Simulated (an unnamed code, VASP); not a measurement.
## GaAs: VASP beside the unnamed code

Aim: how closely do two programs agree when they are given the same cell, functional and k mesh? The cell is generated by rule, not measured, and may not be a known phase. Of the first pair: The structure shown is the start of the unnamed-code relaxation below; VASP solves that cell, so the two are compared at the walk's first step.

Calculated with the unnamed code; plane waves, with VASP 6.6.1 beside it; PBEsol.

### Step 1. The starting structure

It takes space group R3m (No. 160, trigonal). Conventional cell: a = 3.896 Å, b = 3.896 Å, c = 10.251 Å, α = 90.00°, β = 90.00°, γ = 120.00°. Nearest to Ga lie 4 As at 2.41 to 2.56 Å. As has 4 Ga at 2.41 to 2.56 Å nearest. Farther neighbours are not listed.

### Step 2. The unnamed code: relaxation, PBEsol

The unnamed code runs on its default PAW (the set named soft_2) files.

The two programs are compared at the cell with which this relaxation starts, whose forces are those of its first step.

Input file input.yaml:

```yaml
crystal:
  lattice:
    - [3.896, 0.0, 0.0]
    - [-1.948, 3.3740349731, 0.0]
    - [0.0, 0.0, 10.2505482175]
  atoms:
    - { symbol: Ga, position: [0.0, 0.0, 0.0] }
    - { symbol: As, position: [0.0, 0.0, 0.25] }
    - { symbol: Ga, position: [0.3333333333, 0.6666666667, 0.3333333333] }
    - { symbol: As, position: [0.3333333333, 0.6666666667, 0.5833333333] }
    - { symbol: Ga, position: [0.6666666667, 0.3333333333, 0.6666666667] }
    - { symbol: As, position: [0.6666666667, 0.3333333333, 0.9166666667] }
kpoints:
  mp_grid: { grid: [8, 8, 4] }
scf:
  occupations: { method: fixed }
  max_iter: 120
hamiltonian:
  xc: pbesol
output: {}
relax:
  f_tol: 0.01
  max_steps: 40
  cell: { fix: [a, b, angles] }
```

Command:

```bash
$ dft run input.yaml --threads 4 --pin off --max-ram 10240MiB --backend cpu --events-out ev --progress --plain --runs-dir out
```

Numbers of over 12 decimals in the logs are rounded to 6 here.

Output:

```text
Engine: dft, x86_64-unknown-linux-gnu
Pseudopotentials: kind: paw
Pseudopotential: Ga, paw, valence charge 13, recommended cutoff 420 eV (normal), Ga.paw
Pseudopotential: As, paw, valence charge 15, recommended cutoff 420 eV (normal), As.paw
Functional definition: PBEsol
  exchange = pbesol_x
  correlation = pbesol_c
Crystal: 6 atoms, lattice volume = 134.746 Å³
Basis set: ecut = 420 eV, 2651 PW (Γ), exchange–correlation on 54×54×144 points (8 copies of the dense FFT grid, shifted against one another)
Bands: 51, of which v1, the nominal top of the filled ones, is band 42 counted from 1 (41 counted from 0)
Symmetry: 18 space group operations
Space group: R3m (ITA 160), of the structure as read, at distance tolerance 5.1e-5 Å
k-points: 35 of 256 (time reversal used)
Non-local potential: Ga, projectors of the file, l = 0: 2, l = 1: 2, l = 2: 3, l = 3: 1
Non-local potential: As, projectors of the file, l = 0: 2, l = 1: 2, l = 2: 3, l = 3: 1
PAW form: soft (Blöchl's): semilocal exchange-correlation on the pseudo side does not see the compensation charge
PAW frozen core: Ga, regenerated for the run's functional, and the local potential with it (the file was generated under x = pbe(κ = 0.804, μ = 0.219515), c = pbe(β = 0.066725))
PAW frozen core: As, regenerated for the run's functional, and the local potential with it (the file was generated under x = pbe(κ = 0.804, μ = 0.219515), c = pbe(β = 0.066725))
PAW one-centre angular grid: Ga, 590 points (default); XC on 64 Gauss nodes
PAW one-centre angular grid: As, 590 points (default); XC on 64 Gauss nodes
Initial density: superposition of atomic densities (neutral atoms: chi_scale 0, normalization atom), corrected by the library's trained network
Initial wavefunctions: pseudopotential atomic-orbital guess
Functional: x = pbesol(κ = 0.804, μ = 0.123457), c = pbesol(β = 0.046)
SCF iter   1: F=—  HF=-25670.371038 eV  |F-HF|=—  |Δ(HF+E_count)|=         —  Δρ=3.05e-3  dr2=1.96e-2  ethr=1.77e-3  ⟨swp⟩=5.0  Hψ=5467  notcnv=0  defer=228
preconditioner: auto → Resta (q_TF=auto, 2.522 Å⁻¹)  ε∞=3.6  [insulator: Δε(μ)=0.296 eV  Ē_g=14.603 eV  n_scr=38 (ndim 8)  ℏωp=23.5 eV  f_vac=0.084  ε∞_Penn≈3.6]
SCF iter   2: F=—  HF=-25670.361553 eV  |F-HF|=—  |Δ(HF+E_count)|=   9.49e-3  Δρ=1.64e-3  dr2=5.15e-3  ethr=2.34e-5  ⟨swp⟩=3.0  Hψ=3615  notcnv=0  defer=239
SCF iter   3: F=—  HF=-25670.360944 eV  |F-HF|=—  |Δ(HF+E_count)|=   6.09e-4  Δρ=5.65e-4  dr2=6.06e-4  ethr=6.14e-6  ⟨swp⟩=2.0  Hψ=2688  notcnv=0  defer=204
automatic band count: iteration 3 solves 50 bands in place of 51: the levels show a gap, and the empty bands left out lie too high to hold charge; the band table lists the bands solved (type scf.n_extra_bands for more)
SCF iter   4: F=—  HF=-25670.360928 eV  |F-HF|=—  |Δ(HF+E_count)|=   1.62e-5  Δρ=2.51e-4  dr2=1.35e-4  ethr=7.21e-7  ⟨swp⟩=2.0  Hψ=2688  notcnv=0  defer=204
SCF iter   5: F=—  HF=-25670.360921 eV  |F-HF|=—  |Δ(HF+E_count)|=   7.07e-6  Δρ=1.21e-4  dr2=1.87e-5  ethr=1.61e-7  ⟨swp⟩=2.0  Hψ=2612  notcnv=0  defer=85
SCF iter   6: F=—  HF=-25670.360929 eV  |F-HF|=—  |Δ(HF+E_count)|=   7.85e-6  Δρ=1.82e-5  dr2=3.51e-7  ethr=2.23e-8  ⟨swp⟩=2.9  Hψ=2585  notcnv=0  defer=84
SCF iter   7: F=-25670.360930 eV  HF=-25670.360930 eV  |F-HF|=1.32e-8  |Δ(HF+E_count)|=   7.44e-7  Δρ=4.65e-6  dr2=2.22e-8  ethr=1.19e-10  ⟨swp⟩=4.2  Hψ=6371  notcnv=0
SCF 1 converged in 7 iterations: F = -25670.360930 eV  dr2 = 2.22e-8
  greatest PAW one-centre occupation: 0.999 electrons in one spin orbital (limit 2), on the As atom at site 5 (counted from 0), in its partial waves of l = 2
relax step   1: F+E_penalty+E_count = -25670.36092959 eV  Δ(F+E_penalty+E_count) = +0.000e0 eV  max|allowed force component| = 4.592e-1 eV/Å  Δτ_max = 0.0000 Å  P = +1.220 GPa  Ω = 134.746 Å³  fix = [a, b, alpha, beta, gamma]  reactions: a +4.577, b +4.577 GPa  (7 SCF iters, dr2 threshold 1.00e-7 eV, accepted)
[...]
relax step   2: F+E_penalty+E_count = -25670.46914374 eV  Δ(F+E_penalty+E_count) = -1.082e-1 eV  max|allowed force component| = 1.243e-1 eV/Å  Δτ_max = 0.0122 Å  P = +3.308 GPa  Ω = 130.278 Å³  energy of the carried Pulay correction = +8.932e-4 eV  fix = [a, b, alpha, beta, gamma]  reactions: a +5.040, b +5.040 GPa  (6 SCF iters, dr2 threshold 6.00e-7 eV, accepted)
[...]
relax step   3: F+E_penalty+E_count = -25670.47148296 eV  Δ(F+E_penalty+E_count) = -2.339e-3 eV  max|allowed force component| = 3.438e-2 eV/Å  Δτ_max = 0.0091 Å  P = +3.139 GPa  Ω = 130.437 Å³  energy of the carried Pulay correction = +8.608e-4 eV  fix = [a, b, alpha, beta, gamma]  reactions: a +4.653, b +4.653 GPa  (5 SCF iters, dr2 threshold 6.00e-7 eV, accepted)
[...]
relax step   4: F+E_penalty+E_count = -25670.47166115 eV  Δ(F+E_penalty+E_count) = -1.782e-4 eV  max|allowed force component| = 8.539e-4 eV/Å  Δτ_max = 0.0018 Å  P = +3.141 GPa  Ω = 130.455 Å³  energy of the carried Pulay correction = +8.571e-4 eV  fix = [a, b, alpha, beta, gamma]  reactions: a +4.719, b +4.719 GPa  (5 SCF iters, dr2 threshold 7.39e-8 eV, accepted)
[...]
relax step   5: F+E_penalty+E_count = -25670.47085577 eV  Δ(F+E_penalty+E_count) = +8.054e-4 eV  max|allowed force component| = 8.888e-4 eV/Å  Δτ_max = 0.0000 Å  P = +3.140 GPa  Ω = 130.455 Å³  fix = [a, b, alpha, beta, gamma]  reactions: a +4.719, b +4.719 GPa  stress off target by 1.88e-2 GPa on what of the cell is left free  SCF on the basis re-selected at this cell (its energy is not comparable with the rows above)  (6 SCF iters)
basis re-selected at this cell: Δ(F+E_penalty+E_count) = +8.054e-4 eV, ΔP = -0.001 GPa vs the last step (what re-selecting the basis moved, of the pressure what is left beyond the Pulay correction that the steps carried, after the strain that the cell walked since its last selection, with what the two solves' SCF thresholds leave and, on support functions, any second-order correction that the steps lacked; it is no m [...]
SCF converged after 6 iterations
Free energy (F): -25670.470856 eV
Harris-Foulkes:  -25670.470856 eV  (|F-HF|=3.64e-12)
Internal energy: -25670.470856 eV  (E = F + TS)
E sigma→0 (E₀):  -25670.470856 eV
Fermi energy:    8.701961 eV
--- Per-component energies (eV) ---
  E_band       = -910.606175
  E_kinetic    = 661.570113
  E_local      = -11586.926232  (includes V_loc(G=0)·N_el)
  E_nonlocal   = -727.026186
  E_hartree    = 5848.486037
  E_xc         = -443.585699
  E_vxc        = -414.725623  (∫ρ·V_xc dr)
  E_paw        = -11227.575401  (= ΣΔE_a)
  E_vpaw       = -540.469949  (= ΣTr[D̂ρ^β])
  E_aug_tail   = -0.000380  (compensation charges beyond the density's cutoff)
  E_ewald      = -8200.901328
  E_core_change = 5.488220  (= ΣΔE_core)
  E_smearing   = -0.000000  (= −TS)
  E_closure    = -0.000000  (closes the sum)
  Σ components = -25670.470856   (vs F -25670.470856, Δ=0.00e0)
--- Forces (eV/Å), atoms counted from 1 ---
  atom   1  Ga     0.00000000    -0.00000000     0.00088881
  atom   2  As    -0.00000000     0.00000000    -0.00088879
  atom   3  Ga     0.00000000    -0.00000000     0.00088881
  atom   4  As    -0.00000000     0.00000000    -0.00088879
  atom   5  Ga     0.00000000    -0.00000000     0.00088881
  atom   6  As    -0.00000000     0.00000000    -0.00088879
  max |Σ_I F_I| component: 6.18e-8 eV/Å
--- Stress (GPa, compression-positive) ---
        4.719095       0.000000       0.000000
        0.000000       4.719095      -0.000000
        0.000000      -0.000000      -0.018787
  P = ⅓ Tr σ = 3.1398 GPa (31.398 kbar)
--- Relaxed structure (4 steps of the walk, 4 accepted, 1 SCFs on fresh bases) ---
  F+E_penalty+E_count = -25670.47085577 eV   max|allowed force component| = 8.888e-4 eV/Å   (the final SCF, on the basis selected at the relaxed cell)
  cell:  # Å, volume = 130.4554 Å³
    - [3.896000, 0, 0]
    - [-1.948000, 3.374035, 0]
    - [0, 0, 9.924156]
  atoms:
    - { symbol: Ga, position: [7.374997575349314e-19, 0, 0.00189358] }
    - { symbol: As, position: [-7.374997575349314e-19, 0, 0.248106] }
    - { symbol: Ga, position: [0.333333, 0.666667, 0.335227] }
    - { symbol: As, position: [0.333333, 0.666667, 0.581440] }
    - { symbol: Ga, position: [0.666667, 0.333333, 0.668560] }
    - { symbol: As, position: [0.666667, 0.333333, 0.914773] }
```

It took 11 s on 4 threads of Intel Xeon Platinum 8559C (Emerald Rapids), shared host; peak memory 0.6 GiB.

### Step 3. VASP: single point, PBEsol, start cell, pair 1

The same cell, functional and mesh now go to VASP, with its own data sets.

Lines of VASP's logs that name or quote its potential files are left out.

Input file INCAR:

```
SYSTEM = GaAs
PREC = Accurate
ENCUT = 400
EDIFF = 1E-06
NELM = 120
ISMEAR = 0
SIGMA = 0.01
LREAL = .FALSE.
ALGO = Normal
GGA = PS
NBANDS = 33
LORBIT = 11
LWAVE = .FALSE.
LCHARG = .FALSE.
ISIF = 2
LASPH = .TRUE.
GGA_COMPAT = .FALSE.
EFERMI = MIDGAP
KPAR = 2
```

Input file POSCAR:

```
GaAs
1.0
    3.8960000000      0.0000000000      0.0000000000
   -1.9480000000      3.3740350000      0.0000000000
    0.0000000000      0.0000000000     10.2505480000
Ga As
3 3
Direct
    0.0000000000      0.0000000000      0.0000000000
    0.3333333827      0.6666667655      0.3333333008
    0.6666666173      0.3333332345      0.6666666992
    0.0000000000      0.0000000000      0.2500000000
    0.3333333827      0.6666667655      0.5833333008
    0.6666666173      0.3333332345      0.9166666992
```

Input file KPOINTS:

```
Automatic mesh
0
Gamma
8 8 4
0 0 0
```

Potentials, in the order of the species: Ga_d and As (PBE family, release 64).

Command:

```bash
$ mpirun -np 2 vasp_std
```

Output:

```text
[banner, memory and clock lines left out]
running    2 mpi-ranks, on    1 nodes
 distrk:  each k-point on    1 cores,    2 groups
 distr:  one band on    1 cores,    1 groups

 POSCAR found type information on POSCAR GaAs
 POSCAR found :  2 types and       6 ions
|                                                                             |
|               ----> ADVICE to this user running VASP <----                  |
|                                                                             |
|     You enforced a specific xc type in the INCAR file but a different       |
|     [... a line on the potential file left out ...]
|     I HOPE YOU KNOW WHAT YOU ARE DOING!                                     |
|                                                                             |

 LDA part: xc-table for (Slater+PW92), standard interpolation
 POSCAR, INCAR and KPOINTS ok, starting setup
 FFT: planning ... GRIDC
 FFT: planning ... GRID_SOFT
 FFT: planning ... GRID
 WAVECAR not read
 entering main loop
       N       E                     dE             d eps       ncg     rms          rms(c)
DAV:   1     0.370043146879E+03    0.37004E+03   -0.22309E+04  2390   0.199E+03
DAV:   2     0.223957201562E+02   -0.34765E+03   -0.33909E+03  2471   0.463E+02
DAV:   3    -0.256699943515E+02   -0.48066E+02   -0.47349E+02  2745   0.141E+02
DAV:   4    -0.276430629739E+02   -0.19731E+01   -0.19667E+01  2819   0.302E+01
DAV:   5    -0.276829229725E+02   -0.39860E-01   -0.39822E-01  2804   0.411E+00    0.521E+00
DAV:   6    -0.271519056656E+02    0.53102E+00   -0.95477E-01  3308   0.135E+01    0.294E+00
DAV:   7    -0.270549442963E+02    0.96961E-01   -0.48218E-01  2974   0.390E+00    0.820E-01
DAV:   8    -0.270524965525E+02    0.24477E-02   -0.91616E-02  2755   0.361E+00    0.224E-01
DAV:   9    -0.270524873431E+02    0.92094E-05   -0.11236E-02  2947   0.160E+00    0.861E-02
DAV:  10    -0.270524813502E+02    0.59929E-05   -0.14795E-03  2836   0.373E-01    0.343E-02
DAV:  11    -0.270525748984E+02   -0.93548E-04   -0.33140E-04  3151   0.118E-01    0.137E-02
DAV:  12    -0.270525710919E+02    0.38065E-05   -0.42115E-05  2831   0.642E-02    0.104E-02
DAV:  13    -0.270525719950E+02   -0.90309E-06   -0.10435E-05  2569   0.134E-02    0.380E-03
DAV:  14    -0.270525713399E+02    0.65507E-06   -0.26799E-06  2034   0.110E-02
   1 F= -.27052571E+02 E0= -.27052571E+02  d E =-.138686-113
```

(Continued in part 2 of 2.)

[Lines on the potential files, build, host, timing and source positions are cut from VASP's logs without a mark.]

[Logs are printed without paths, hosts, clocks, repeated set-up lines and the standing remarks that a program may print on its own settings, such as how far it seeks lower states.]

[Hosts, paths, dates, database ids (printed as entryN), source tags and the programs' standing remarks are cut or masked in the printed files.]

[VASP runs that did not converge can be left out without a line of their own.]
